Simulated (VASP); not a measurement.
HoO:

```
Ho O
1.0
     3.06403    0.00000    0.00000
    -1.53202    2.65353    0.00000
     0.00000    0.00000    2.99034
Ho O
1 1
Direct
  0.00000 0.00000 0.00000
  0.66667 0.33333 0.50000
```

The cell comes from a database or a generator and needn't be the stable form of this composition.

Base run:

- Program: VASP 6.6.1
- Functional: r2SCAN
- Potentials or basis: VASP PAW PBE potentials, release 64 (Ho, O)
- Cutoff: 520 eV
- k mesh: 7 × 7 × 6
- Occupations: gaussian, width 0.05 eV
- Spin: collinear spin, ferromagnetic start
- Starting moments: [4.0, 0.0] μB
- Fixed moment: 3 μB
- Hubbard terms: Ho f U = 4 eV

Its results: pressure 35.3 GPa; net moment 3.00 μB per cell; site moments Ho +3.42; O -0.06 μB.

Question: The run is repeated on the same cell with these changes: fixed moment from 3 μB to none; hubbard terms from Ho f U = 4 eV to Ho f U = 2 eV. What comes out?

Answer: Pressure 28.2 GPa; net moment 3.71 μB per cell; site moments Ho +3.76; O -0.03 μB.

Caveats: the magnetic or orbital state may not be the lowest; the pressure on the cell as given is tens of GPa; the PAW data sets were made with another functional, which shifts forces and pressure a little; the total moment is fixed, so each spin has its own Fermi level (some runs).

Time and hardware: of two timed runs behind this (r2SCAN+U single point; inputs of 2 atoms), the shorter took 1.7 min of wall time and the longer 2.1 min, on one MPI rank of Intel Xeon 6975P-C (Granite Rapids). Launch command: `mpirun -np 1 vasp_std > vasp.out`. The hosts were shared with other jobs.
